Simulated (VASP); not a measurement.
Input:

```
CELL_PARAMETERS angstrom
      0.00000     2.89167     2.89167
      2.89167     0.00000     2.89167
      2.89167     2.89167     0.00000
ATOMIC_POSITIONS crystal
  Ag 0.00000 0.00000 0.00000
  Br 0.50000 0.50000 0.50000
```

Calculation: r2SCAN meta-GGA, VASP's PBE PAW potentials (set 64) (plane waves; VASP 6.6.1). Settings: 520 eV cut-off, 9×9×9 Γ-centred mesh, tetrahedra with Blöchl corrections, potentials Ag Br.

Q: Give the energies of bands 2 to 11 at the high-symmetry points, in eV from the valence-band maximum.

A: 
```csv
band,Γ,X,U,L,W
2,-2.68,-4.21,-4.11,-5.14,-4.13
3,-2.68,-2.94,-4.06,-4.11,-3.87
4,-2.68,-2.82,-3.73,-4.11,-3.87
5,-2.68,-2.82,-2.54,-2.40,-2.30
6,-2.68,-2.53,-2.35,-2.40,-2.28
7,-1.95,-2.30,-2.15,-2.06,-2.22
8,-1.95,-2.30,-1.92,0.00,-2.22
9,-1.95,-2.19,-1.15,0.00,-1.40
10,1.25,2.19,3.51,4.30,4.25
11,10.42,7.45,7.30,7.09,7.83
```

The gap is indirect, 1.25 eV, from the valence maximum at L to the conduction minimum at Γ.

The compound is AgBr in the rock salt structure. It was relaxed first.
